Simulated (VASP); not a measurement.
Level of theory: PBE GGA, VASP's PBE PAW potentials (set 64) (plane waves; VASP).

VASP input:

### INCAR
```
SYSTEM  =  MgSe
PREC  =  Normal; ENCUT  =  400; LREAL  =  .False.
LASPH  =  .True.
EDIFF  =  1E-5; NELM  =  100; NELMIN  =  4
ALGO  =  Fast; LMAXMIX  =  4
ISMEAR  =  0; SIGMA  =  0.05
GGA  =  PE
IBRION  =  2; NSW  =  20; ISIF  =  2
EDIFFG  =  -0.03
LWAVE  =  .False.; LCHARG  =  .False.
```

POSCAR:
```
MgSe
1
   -0.0000000000     2.7520560148     2.7520560148
    2.7520560148    -0.0000000000     2.7520560148
    2.7520560148     2.7520560148    -0.0000000000
Mg Se
1 1
Direct
  0.0000000000   0.0000000000   0.0000000000
  0.5000000000   0.5000000000   0.5000000000
```

### KPOINTS
```
Automatic
0
G
  8 8 8
```

POTCAR, in this order: Mg Se (PBE.64 set). Program: vasp_std.

Output

File OUTCAR:
```
 ion  position               nearest neighbor table
   1  0.000  0.000  0.000-   2 2.75   2 2.75   2 2.75   2 2.75   2 2.75   2 2.75
   2  0.500  0.500  0.500-   1 2.75   1 2.75   1 2.75   1 2.75   1 2.75   1 2.75
  LATTYP: Found a face centered cubic cell.
 ALAT       =     5.5041120296
 Subroutine PRICEL returns:
 Original cell was already a primitive cell.
 Subroutine GETGRP returns: Found 48 space group operations
The static configuration has the point symmetry O_h .
The dynamic configuration has the point symmetry O_h .
 Subroutine INISYM returns: Found 48 space group operations
 Subroutine IBZKPT returns following result:
 Found     29 irreducible k-points:

 Following reciprocal coordinates:
            Coordinates               Weight
  0.000000  0.000000  0.000000      1.000000
  0.125000  0.000000  0.000000      8.000000
  0.250000  0.000000  0.000000      8.000000
  0.375000  0.000000  0.000000      8.000000
  0.500000  0.000000  0.000000      4.000000
  0.125000  0.125000  0.000000      6.000000
  0.250000  0.125000  0.000000     24.000000
  0.375000  0.125000  0.000000     24.000000
  0.500000  0.125000  0.000000     24.000000
...
```

File OSZICAR:
```
       N       E                     dE             d eps       ncg     rms          rms(c)
DAV:   1     0.164969368668E+02    0.16497E+02   -0.31087E+03   512   0.644E+02
DAV:   2    -0.715309390776E+01   -0.23650E+02   -0.21932E+02   648   0.871E+01
DAV:   3    -0.779913293055E+01   -0.64604E+00   -0.64604E+00   528   0.200E+01
DAV:   4    -0.780131557330E+01   -0.21826E-02   -0.21826E-02   736   0.134E+00
DAV:   5    -0.780131717388E+01   -0.16006E-05   -0.16006E-05   560   0.289E-02    0.295E+00
RMM:   6    -0.753348623839E+01    0.26783E+00   -0.27998E-01   464   0.292E+00    0.187E+00
RMM:   7    -0.749154657916E+01    0.41940E-01   -0.20079E-01   464   0.259E+00    0.896E-01
RMM:   8    -0.749088566278E+01    0.66092E-03   -0.12935E-02   464   0.890E-01    0.217E-01
RMM:   9    -0.749025379850E+01    0.63186E-03   -0.19105E-03   464   0.318E-01    0.840E-02
RMM:  10    -0.749028381876E+01   -0.30020E-04   -0.28471E-04   464   0.134E-01    0.566E-02
RMM:  11    -0.749028110234E+01    0.27164E-05   -0.18949E-05   372   0.433E-02
   1 F= -.74902811E+01 E0= -.74902811E+01  d E =-.749028E+01
```

**OUTCAR**
```
------------------------ aborting loop because EDIFF is reached ----------------------------------------
  FORCE on cell =-STRESS in cart. coord.  units (eV):
  Direction    XX          YY          ZZ          XY          YZ          ZX
  --------------------------------------------------------------------------------------
  Total       -0.0151403     -0.0151403     -0.0151403      0.0000000      0.0000000     -0.0000000
  in kB       -0.5818933     -0.5818933     -0.5818933      0.0000000      0.0000000     -0.0000000
  external PRESSURE =      -0.5818933 kB  Pullay stress =       0.0000000 kB
  volume of cell :       41.69
      direct lattice vectors                 reciprocal lattice vectors
     0.000000000  2.752056015  2.752056015    -0.181682349  0.181682349  0.181682349
     2.752056015  0.000000000  2.752056015     0.181682349 -0.181682349  0.181682349
     2.752056015  2.752056015  0.000000000     0.181682349  0.181682349 -0.181682349
 POSITION                                       TOTAL-FORCE (eV/Angst)
 -----------------------------------------------------------------------------------
      0.00000      0.00000      0.00000         0.000000     -0.000000      0.000000
      2.75206      2.75206      2.75206        -0.000000      0.000000     -0.000000
 -----------------------------------------------------------------------------------
    total drift:                                0.000000      0.000000      0.000000
  FREE ENERGIE OF THE ION-ELECTRON SYSTEM (eV)
  ---------------------------------------------------
  free  energy   TOTEN  =        -7.4902811023 eV

  energy  without entropy=       -7.4902811023  energy(sigma->0) =       -7.49028110

 reached required accuracy - stopping structural energy minimisation
```
(Selected blocks of OUTCAR.)

File OUTCAR:
```
 val. band max:        2.9876724777   @ k =   0.0000   0.0000   0.0000

 cond. band min:       4.7388310510   @ k =   0.5000   0.5000   0.0000


 Fermi energy:         3.1913998821

 k-point     1 :       0.0000    0.0000    0.0000
  band No.  band energies     occupation
      1      -9.7982      2.00000
      2       2.9877      2.00000
      3       2.9877      2.00000
      4       2.9877      2.00000
      5       5.3916      0.00000
      6      10.4075      0.00000
      7      10.4075      0.00000
      8      10.4075      0.00000

 k-point     2 :       0.1250    0.0000    0.0000
  band No.  band energies     occupation
      1      -9.6721      2.00000
      2       1.7873      2.00000
      3       2.8929      2.00000
      4       2.8929      2.00000
      5       6.3682      0.00000
      6      10.0740      0.00000
      7      10.6156      0.00000
      8      10.6156      0.00000

 k-point     3 :       0.2500    0.0000    0.0000
  band No.  band energies     occupation
      1      -9.3354      2.00000
      2       0.0478      2.00000
      3       2.6868      2.00000
      4       2.6868      2.00000
      5       7.0093      0.00000
      6      10.0147      0.00000
      7      10.0147      0.00000
      8      10.6031      0.00000

 k-point     4 :       0.3750    0.0000    0.0000
  band No.  band energies     occupation
      1      -8.9362      2.00000
      2      -1.2908      2.00000
      3       2.5064      2.00000
      4       2.5064      2.00000
      5       6.8783      0.00000
      6       9.3007      0.00000
      7       9.3007      0.00000
      8      11.4449      0.00000

 k-point     5 :       0.5000    0.0000    0.0000
  band No.  band energies     occupation
      1      -8.7444      2.00000
      2      -1.8077      2.00000
      3       2.4377      2.00000
      4       2.4377      2.00000
      5       6.7773      0.00000
      6       9.0479      0.00000
      7       9.0479      0.00000
...
```

The structure comes from a computed database's MgSe entry (Fm-3m); how it stands against other phases isn't given here. It was relaxed first.
